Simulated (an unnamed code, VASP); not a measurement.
# Cross-check of Ti9Al44O84 (glassy 29TiO2-71Al2O3 (mol %)) between VASP and the unnamed code, part 2 of 2

Wanted: the spread between two codes on one cell, functional and k mesh. Of the first pair: The structure shown is the start of the unnamed-code relaxation below; VASP solves that cell, so the two are compared at the walk's first step.

VASP 6.6.1 and the unnamed code.

So far. Step 3 (VASP: single point, LDA, start cell, pair 1): The run ends at a pressure of -10.31 GPa, with forces up to 0.72 eV/Å.

## Step 6: VASP: single point, LDA, relaxed atoms in a fixed cell, pair 2

Level of this step: LDA, no spin polarisation; plane waves and PAW (Ti_sv, Al, O) (VASP).

The same cell, functional (in two slightly different forms) and mesh now go to VASP, with its own data sets.

INCAR reads:

```
SYSTEM = Ti9Al44O84
PREC = Accurate
ENCUT = 600
EDIFF = 1E-06
NELM = 120
ISMEAR = 0
SIGMA = 0.01
LREAL = Auto
ALGO = Normal
GGA = PW92
NBANDS = 467
LASPH = .TRUE.
LORBIT = 11
LWAVE = .FALSE.
LCHARG = .FALSE.
ISIF = 2
GGA_COMPAT = .FALSE.
EFERMI = MIDGAP
```

POSCAR reads:

```
Ti9Al44O84
1.0
   11.0429800000     -0.1415500000     -0.2141000000
   -0.1415500000     11.5224700000      0.0673000000
   -0.2141000000      0.0673000000     11.7847200000
Ti Al O
9 44 84
Direct
    0.1770100000      0.9435400000      0.4450600000
    0.7905400000      0.6535500000      0.0344300000
    0.3665600000      0.6402800000      0.2069200000
    0.2132900000      0.9616500000      0.0725400000
    0.0997900000      0.8766100000      0.8432000000
    0.9382500000      0.0479700000      0.6237200000
    0.5856900000      0.2878200000      0.8751100000
    0.8813300000      0.5978300000      0.3156500000
    0.0092400000      0.6240700000      0.8591400000
    0.5677300000      0.5626500000      0.4140000000
    0.3135200000      0.3203800000      0.4334300000
    0.7073100000      0.9325100000      0.0753200000
    0.4818800000      0.1062700000      0.5044700000
    0.2163800000      0.1348100000      0.6267100000
    0.9315400000      0.0275200000      0.0498700000
    0.0954600000      0.1133000000      0.2696900000
    0.3583700000      0.0318500000      0.8524700000
    0.6738900000      0.7560500000      0.3126600000
    0.1560000000      0.4608500000      0.0479800000
    0.9514400000      0.3231500000      0.2201200000
    0.8129600000      0.1605000000      0.3817600000
    0.5678600000      0.2962200000      0.3455100000
    0.8895300000      0.9165600000      0.2939200000
    0.1164500000      0.2281300000      0.0636000000
    0.3733000000      0.0965600000      0.2772600000
    0.7129200000      0.2627900000      0.1397700000
    0.3339100000      0.5614600000      0.5519300000
    0.4759900000      0.8671100000      0.1483200000
    0.0910200000      0.6942000000      0.1362900000
    0.5002400000      0.1116500000      0.0737300000
[... 101 atom lines left out ...]
    0.3524800000      0.5590100000      0.9047500000
    0.8157700000      0.1083300000      0.7166500000
    0.7847400000      0.0120400000      0.3503800000
    0.4289600000      0.2211800000      0.3995400000
    0.6111500000      0.8271100000      0.4303600000
    0.6021700000      0.2417800000      0.0186600000
```

KPOINTS reads:

```
Automatic mesh
0
Gamma
1 1 1
0 0 0
```

The projector-augmented-wave data sets are Ti_sv, Al and O (LDA family, release 64).

Started as:

```sh
> export OMP_NUM_THREADS=3
> mpirun -np 1 vasp_gam
```

The log of the run:

```text
[banner, memory and clock lines left out]
running    1 mpi-ranks, on    1 nodes
[...]
Offloading initialized ...    1 GPUs detected
[...]
[... a notice as in an earlier step ...]

 LDA part: xc-table for (Slater(with rela. corr.)+PW92), standard interpolation
 POSCAR, INCAR and KPOINTS ok, starting setup
[...]
entering main loop
       N       E                     dE             d eps       ncg     rms          rms(c)
DAV:   1     0.954635105089E+04    0.95464E+04   -0.45958E+05   934   0.188E+03
DAV:   2     0.101865724618E+03   -0.94445E+04   -0.89093E+04  1078   0.481E+02
DAV:   3    -0.125349611575E+04   -0.13554E+04   -0.13320E+04  1049   0.192E+02
DAV:   4    -0.133930820814E+04   -0.85812E+02   -0.85372E+02  1284   0.489E+01
[...]
DAV:  19    -0.114858492856E+04    0.82587E-05   -0.25932E-05  1060   0.114E-02    0.112E-02
DAV:  20    -0.114858492544E+04    0.31254E-05   -0.10181E-05  1060   0.101E-02    0.665E-03
DAV:  21    -0.114858492507E+04    0.36963E-06   -0.50175E-06  1020   0.547E-03
   1 F= -.11485849E+04 E0= -.11485849E+04  d E =0.000000E+00
```

OUTCAR, selected parts (step 6):

```text
  Total      -58.9978380    -56.1407602    -50.3737558      1.6399972     -4.7349533      0.0398105
  in kB      -63.0710798    -60.0167479    -53.8515864      1.7532235     -5.0618570      0.0425590
  external PRESSURE =     -58.9798047 kB  Pullay stress =       0.0000000 kB

 POSITION                                       TOTAL-FORCE (eV/Angst)
 -----------------------------------------------------------------------------------
      1.72587     10.87681      5.27051         0.087399      0.068893     -0.050270
      8.63004      7.42093      0.28048         0.019887     -0.160311     -0.018810
      3.91298      7.33965      2.40310         0.061629      0.005661     -0.114396
[...]
4.80992      7.32770      5.60454        -0.017290      0.022361      0.004604
      5.94861     11.00736      0.31255        -0.028275      0.010526     -0.024221
      2.23311      4.26851      9.28043        -0.008072      0.025755     -0.023136
      4.71082     11.00618      9.06217         0.049185     -0.021086     -0.022373
      2.16424      6.80449      1.30440         0.015358      0.005664      0.004752
      6.76358      4.18911      2.46350         0.000680      0.005179     -0.013195
      0.34247      2.78922      3.99720        -0.016824      0.030259      0.029686
      9.12617      3.88022      0.60163         0.009048     -0.010785      0.026495
      3.28251      6.76874      8.17967        -0.013883      0.024975      0.006610
      0.13717     11.34377      3.86345         0.007679     -0.022042      0.013251
[...]
-----------------------------------------------------------------------------------
    total drift:                               -0.009532     -0.014947      0.002180

  FREE ENERGIE OF THE ION-ELECTRON SYSTEM (eV)
  ---------------------------------------------------
  free  energy   TOTEN  =     -1148.5849250657 eV

  energy  without entropy=    -1148.5849250657  energy(sigma->0) =    -1148.58492507

[... 1 part as in an earlier step ...]

[... 2 further parts left out ...]
[key lines of the parts left out:]
E-fermi :   4.9868
```

The run ends at a pressure of -5.90 GPa, with forces up to 0.27 eV/Å.

## Step 7: Comparison

What differs besides the data sets and the points named for the pairs above, as far as they apply: the cutoff is 420 eV in the unnamed code and 600 eV in VASP (PREC = Accurate, projectors in real space). Total energies have different zeros and are not compared.

Both answers:

| quantity | unnamed code | VASP | difference |
| --- | --- | --- | --- |
| pressure (GPa) | -6.26 | -5.90 | -0.36 |
| gap on the k mesh (eV) | 2.644 | 2.612 | +0.032 |

Forces on 7 of the 137 atoms, those with the largest forces and the largest differences (eV/Å; atoms numbered as in POSCAR):

| atom | unnamed code x, y, z | VASP x, y, z |
| --- | --- | --- |
| Ti5 | 0.022, 0.006, 0.030 | 0.111, -0.141, 0.138 |
| Ti6 | 0.024, 0.006, 0.014 | 0.206, 0.156, 0.076 |
| Ti8 | -0.007, 0.003, 0.004 | -0.093, 0.183, 0.066 |
| O91 | -0.022, 0.027, -0.025 | -0.121, 0.161, -0.154 |
| O99 | -0.014, -0.015, -0.007 | -0.170, -0.166, -0.094 |
| O120 | -0.010, 0.004, 0.009 | 0.038, -0.173, -0.019 |
| O126 | -0.001, -0.007, 0.001 | -0.068, 0.156, -0.026 |

The forces differ by 38 meV/Å r.m.s., where the r.m.s. force is 0.007 eV/Å in the unnamed code and 0.040 eV/Å in VASP: the atoms lie near their places of rest in the unnamed code, so a percentage would say little (all taken over all components). A gap on the mesh is an upper bound, since the band edges may lie between its points.

## Step 8: Outcome

```yaml
r_m_s_force_difference_single_point_lda_start_cell_pair_1: 34 meV/Å
r_m_s_force_difference_single_point_lda_relaxed_atoms_in_a_fixed_cell_pair_2: 38 meV/Å
```

The r.m.s. force difference is 38 meV/Å (single point, LDA, relaxed atoms in a fixed cell, pair 2), beyond the 12 meV/Å picked in this series as the mark of a large difference. What causes the difference of the single point, LDA, start cell, pair 1 pair stays open here. What causes the difference of the single point, LDA, relaxed atoms in a fixed cell, pair 2 pair stays open here. Such differences can come from data sets, numerical settings and the points named under the comparisons, not from the functional's error against experiment.

[Lines on the potential files, build, host, timing and source positions are cut from VASP's logs without a mark.]

[Logs are printed without paths, hosts, clocks, repeated set-up lines and the standing remarks that a program may print on its own settings, such as how far it seeks lower states.]

[Hosts, paths, dates, database ids (printed as entryN), source tags and the programs' standing remarks are cut or masked in the printed files.]

[VASP runs that did not converge can be left out without a line of their own.]
